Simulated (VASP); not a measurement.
```
SrF2
1.0
    0.00000     2.90000     2.90000
    2.90000     0.00000     2.90000
    2.90000     2.90000     0.00000
Sr F
1 2
Direct
  0.00000   0.00000   0.00000
  0.25000   0.25000   0.25000
  0.75000   0.75000   0.75000
```

The base run (VASP): PBE GGA, plane waves, VASP's PBE PAW potentials (set 64). Numerical set-up: 520 eV cut-off, 6×6×6 Γ-centred mesh, Gaussian smearing of 0.050 eV, potentials Sr_sv F.

One setting is varied; ΔE counts from the most expensive setting. The base run took about 20 core-seconds. Costs are core time on shared hosts, one run each; read them as rough ratios.

The pressure holds a Pulay error that falls with the cut-off, as the column shows.

```csv
setting,cost over the base run,electronic steps,ΔE (meV/atom),pressure (GPa)
ENCUT = 275,within a factor of 2,14,-75.3,-76.50
ENCUT = 300,within a factor of 2,13,-106.8,-50.07
ENCUT = 400,within a factor of 2,13,-10.1,-4.90
base run,reference,13,3.6,2.35
ENCUT = 350,within a factor of 2,13,-26.9,-19.01
ENCUT = 550,within a factor of 2,13,3.4,2.38
ENCUT = 700,within a factor of 2,13,0.5,2.20
ENCUT = 775,about 2 times,13,0.0,2.36
```

Left out are runs that failed, have no time on record or changed the cell.

The compound is SrF2 in the fluorite structure. The cell was not relaxed at this level.
